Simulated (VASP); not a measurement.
Method: PBEsol GGA, VASP's PBE PAW potentials (set 64) (plane waves; VASP 6.6.1). For the alloy's cell: Numerical set-up: 400 eV cut-off, 4×4×8 Γ-centred mesh, tetrahedra with Blöchl corrections, potentials Ga_d P As.

| end member | E (eV/atom) | V (Å³/atom) | gap (eV) |
|---|---|---|---|
| GaAs (zinc blende) | -4.5444 | 22.63 | 0.44 (direct) |
| GaP (zinc blende) | -4.9607 | 20.04 | 1.45 (indirect; 1.83 direct at Γ) |

An ordered cell with a fraction 0.25 of the second end member relaxes to

```
Ga4As3P
1.0
    0.00061     5.60574     5.59493
    5.60574     0.00061     5.59493
    2.80317     2.80317     0.00000
Ga P As
4 1 3
Cartesian
  2.80317   2.80317   0.05348
  2.77418   0.02899   2.77214
  0.02899   2.77418   2.77214
  2.80317   2.80317   5.59264
  1.40159   1.40159   1.39824
  4.20600   1.40035   4.19540
  1.40035   4.20600   4.19540
  4.20476   4.20476   6.99521
```

**Question.** Estimate the mixing energy, the deviation from a linear volume and the gap.

**Answer.** Its energy is -4.6403 eV/atom, so the mixing energy is 8 meV/atom. The volume of 21.98 Å³/atom lies -0.0 % from the linear mean. The gap is 0.71 eV, direct at Γ. The linear mean of the lowest gaps, 0.69 eV, mixes a direct gap with an indirect one, so the difference from it is no bowing parameter; for that, compare the direct gaps at Γ.
